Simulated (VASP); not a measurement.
# HIO (P1) in VASP: single point with r2SCAN

Aim: the single point of HIO with r2SCAN.

Everything below comes from runs of VASP 6.6.1. Logs are shortened: lines on timing, memory, paths and dates and some standing lists are left out, and cuts for length are marked.

## Step 1: The crystal as given

The typed cell holds 6 atoms: a = 3.664 Å, b = 3.646 Å, c = 8.394 Å, α = 91.23°, β = 89.03°, γ = 89.72°.

The cell was built by a generator and needn't be a form met in nature.

## Step 2: Single point, r2SCAN

File POSCAR:

```
HIO
1.0
    3.6640776800      0.0090749500      0.0309707600
    0.0090749500      3.6461166300     -0.0392722200
    0.0710687100     -0.0901176700      8.3932678300
I H O
2 2 2
Direct
    0.2120970000      0.2063740000      0.6355400000
    0.7571920000      0.7251230000      0.3337300000
    0.2597180000      0.2871320000      0.2372780000
    0.7961090000      0.7352360000      0.7829070000
    0.7923330000      0.2677870000      0.9730870000
    0.2832950000      0.7330270000      0.0076960000
```

File INCAR.step1:

```
SYSTEM = HIO
  PREC = Accurate
  ENCUT = 520
  ISMEAR = -1
  SIGMA = 0.1
  LREAL = .FALSE.
  LASPH = .TRUE.
  NELM = 100
  NBANDS = 23
  GGA = PE
  ALGO = Normal
  EDIFF = 1E-4
  LWAVE = .TRUE.
  LCHARG = .FALSE.
```

File INCAR.step2:

```
SYSTEM = HIO
  PREC = Accurate
  ENCUT = 520
  EDIFF = 1E-6
  ISMEAR = -1
  SIGMA = 0.1
  LREAL = .FALSE.
  LASPH = .TRUE.
  NELM = 100
  ALGO = Normal
  ISIF = 2
  LWAVE = .FALSE.
  LCHARG = .FALSE.
  METAGGA = R2SCAN
  LMIXTAU = .TRUE.
  NBANDS = 23
  ISTART = 1
```

File KPOINTS:

```
Automatic mesh
0
Gamma
  5 5 2
  0 0 0.5
```

Potentials or basis: VASP PAW PBE potentials, release 64 (I, H, O).

Launch:

```sh
$ cat potpaw_PBE.64/I/POTCAR potpaw_PBE.64/H/POTCAR potpaw_PBE.64/O/POTCAR > POTCAR
$ cp INCAR.step1 INCAR
$ mpirun -np 1 vasp_std > vasp.out
$ cp INCAR.step2 INCAR
$ mpirun -np 1 vasp_std > vasp.out
```

OUTCAR:

```text
SYSTEM = HIO
   PREC = Accurate
   ENCUT = 520
   EDIFF = 1E-6
   ISMEAR = -1
   LREAL = .FALSE.
   LASPH = .TRUE.
   NELM = 100
   ISIF = 2
   METAGGA = R2SCAN
   ISTART = 1

 ion  position               nearest neighbor table
   1  0.212  0.206  0.636-   2 3.50
   2  0.757  0.725  0.334-   1 3.50
   3  0.260  0.287  0.237-
   4  0.796  0.735  0.783-
   5  0.792  0.268  0.973-
   6  0.283  0.733  0.008-

  LATTYP: Found a triclinic cell.
 ALAT       =     3.6463394167
 B/A-ratio  =     1.4211359686
 C/A-ratio  =     2.3020491260
 COS(alpha) =     0.0031732277
 COS(beta)  =     0.0214834752
 COS(gamma) =     0.7071090066

  Lattice vectors:

 A1 = (   0.0090749500,   3.6461166300,  -0.0392722200)
 A2 = (   3.6731526300,   3.6551915800,  -0.0083014600)
 A3 = (  -0.0710687100,   0.0901176700,  -8.3932678300)

Analysis of symmetry for initial positions (statically):
=====================================================================
 Subroutine PRICEL returns:
 Original cell was already a primitive cell.

 Routine SETGRP: Setting up the symmetry group for a
 triclinic supercell.

 Subroutine GETGRP returns: Found  1 space group operations
 (whereof  1 operations were pure point group operations)
 out of a pool of  2 trial point group operations.

The static configuration has the point symmetry C_1 .

Analysis of symmetry for dynamics (positions and initial velocities):
=====================================================================
 Subroutine PRICEL returns:
 Original cell was already a primitive cell.

 Routine SETGRP: Setting up the symmetry group for a
 triclinic supercell.

 Subroutine GETGRP returns: Found  1 space group operations
 (whereof  1 operations were pure point group operations)
 out of a pool of  2 trial point group operations.

The dynamic configuration has the point symmetry C_1 .

 Subroutine INISYM returns: Found  1 space group operations
 (whereof  1 operations are pure point group operations),
 and found     1 'primitive' translations

----------------------------------------------------------------------------------------
[... 83 lines left out ...]
   number of dos      NEDOS =    301   number of ions     NIONS =      6
   total plane-waves  NPLWV =  50176
   dimension x,y,z NGX =    28 NGY =   28 NGZ =   64
   dimension x,y,z NGXF=    56 NGYF=   56 NGZF=  128
   ions per type =               2   2   2
   NGX,Y,Z   is equivalent  to a cutoff of  12.70, 12.77, 12.68 a.u.
   NGXF,Y,Z  is equivalent  to a cutoff of  25.41, 25.53, 25.35 a.u.
 SYSTEM =  HIO
   PREC   = accura    normal or accurate (medium, high low for compatibility)
   ISTART =      1    job   : 0-new  1-cont  2-samecut
   ICHARG =      0    charge: 1-file 2-atom 10-const
   ISPIN  =      1    spin polarized calculation?
   LNONCOLLINEAR =      F non collinear calculations
   LSORBIT =      F    spin-orbit coupling
   LASPH  =      T    aspherical Exc in radial PAW
   ENCUT  =  520.0 eV  38.22 Ry    6.18 a.u.   6.81  6.78 15.61*2*pi/ulx,y,z
   NELM   =    100;   NELMIN=  2; NELMDL=  0     # of ELM steps
   EDIFF  = 0.1E-05   stopping-criterion for ELM
   LREAL  =      F    real-space projection
[... 7 lines left out ...]
   TEBEG  =    0.0;   TEEND  =   0.0 temperature during run
   PSTRESS=    0.0 pullay stress
   NELECT =      28.0000    total number of electrons
   NUPDOWN=      -1.0000    fix difference up-down
   EMIN   =  10.00;   EMAX   =-10.00  energy-range for DOS
   EFERMI =   0.00;   METHOD = LEGACY
   ISMEAR =    -1;   SIGMA  =   0.10  broadening in eV -4-tet -1-fermi 0-gaus
   EFERMI_NEDOS =   21; number of points for ismear=-14 and -15
   IALGO  =     38    algorithm
   IMIX   =      4    mixing-type and parameters
     AMIX     =   0.40;   BMIX     =  1.00
     AMIX_MAG =   1.60;   BMIX_MAG =  1.00
  volume/ion in A,a.u.               =      18.68       126.09
  Fermi-wavevector in a.u.,A,eV,Ry     =   1.030972  1.948254 14.461672  1.062903
  Thomas-Fermi vector in A             =   2.165097
   LORBIT       =      0    0 simple, 1 ext, 2 COOP (PROOUT), +10 PAW based schemes
   METAGGA = R2SCAN    functional components
   LHFCALC =     F    Hartree Fock is set to
   AEXX    =    0.0000 exact exchange contribution
   IVDW    =     0    specifies the selected vdW correction
   LEPSILON=     F    determine dielectric tensor
   LRPA    =     F    only Hartree local field effects (RPA)
 non-spin polarized calculation
  energy-cutoff  :      520.00
  volume of cell :      112.11
 maximum number of plane-waves:      3032
   NGX = 13   NGY = 13   NGZ = 31

 number of electron      28.0000003 magnetization

 Free energy of the ion-electron system (eV)
  ---------------------------------------------------
  ext. energy  EPLUGINS =         0.00000000
  ---------------------------------------------------
  free energy    TOTEN  =       -56.93298898 eV

  energy without entropy =      -56.68442305  energy(sigma->0) =      -56.80870601

 E-fermi :   1.5575     XC(G=0):  -9.3628

 val. band max:        1.5496819050   @ k =   0.4000  -0.2000   0.2500
 cond. band min:       1.5648463709   @ k =   0.0000   0.2000   0.2500
 fundamental gap:      0.0151644659
 Fermi energy:         1.5574923850

 k-point     1 :       0.0000    0.0000    0.2500
  band No.  band energies     occupation
      1     -15.8476      2.00000
      2     -14.4568      2.00000
      3     -12.3354      2.00000
      4     -11.1514      2.00000
      5      -2.5271      2.00000
      6      -1.1152      2.00000
[... 613 lines left out ...]
     22      11.5035      0.00000
     23      11.7486      0.00000

 [... further k-points ...]
[... 5 lines left out ...]
  --------------------------------------------------------------------------------------
  -------------------------------------------------------------------------------------
  Total       -7.3062735     -8.0331689     -4.2951335     -0.2470579     -0.0129825      1.0140000
  in kB     -104.4153586   -114.8035606    -61.3825792     -3.5307518     -0.1855356     14.4912696
  external PRESSURE =     -93.5338328 kB  Pullay stress =       0.0000000 kB

 VOLUME and BASIS-vectors are now :
 -----------------------------------------------------------------------------
  energy-cutoff  :      520.00
  volume of cell :      112.11
      direct lattice vectors                 reciprocal lattice vectors
     3.664077680  0.009074950  0.030970760     0.272941321 -0.000704308 -0.002318651
     0.009074950  3.646116630 -0.039272220    -0.000704307  0.274297942  0.002951073
     0.071068710 -0.090117670  8.393267830    -0.001010436  0.001286043  0.119165470

 POSITION                                       TOTAL-FORCE (eV/Angst)
 -----------------------------------------------------------------------------------
      0.82418      0.69712      5.33272        -0.692732     -0.340108      0.941459
      2.80471      2.62068      2.79606        -0.061972     -0.757311     -1.051630
      0.97110      1.02789      1.98831        -0.023717      0.796229      0.217212
      2.97932      2.61743      6.56693         0.654300      0.044556      0.437951
      2.97476      0.89588      8.18140         0.084883      0.745493     -0.252888
      1.04521      2.67458      0.04458         0.039239     -0.488859     -0.292104
 -----------------------------------------------------------------------------------
    total drift:                               -0.000117     -0.000533      0.000012

  FREE ENERGIE OF THE ION-ELECTRON SYSTEM (eV)
  ---------------------------------------------------
  free  energy   TOTEN  =       -56.9329889765 eV

  energy  without entropy=      -56.6844230520  energy(sigma->0) =      -56.80870601
```

Wall time 3.5 min (1 thread of AMD EPYC 7R13 (Zen 3), shared host); peak memory 0.22 GiB.

What came out:

| Item | Value |
| --- | --- |
| Free energy | -56.9330 eV |
| Pressure | -9.4 GPa |
| Largest force | 1.297 eV/Å |
| Band gap on the k mesh | none (metal or under the smearing width) |

Forces in eV/Å, atoms in the order of the input:
```
I   -0.693 -0.340  0.941
I   -0.062 -0.757 -1.052
H   -0.024  0.796  0.217
H    0.654  0.045  0.438
O    0.085  0.745 -0.253
O    0.039 -0.489 -0.292
```

Stress tensor (GPa, compression positive):
```
-10.44  -0.35   1.45
 -0.35 -11.48  -0.02
  1.45  -0.02  -6.14
```

Caveat: the k mesh is coarse (spacing up to 0.37 Å⁻¹), so the values aren't converged; the PAW data sets were made with another functional, which shifts forces and pressure a little. Spin-orbit coupling is left out, which matters for the levels of I.
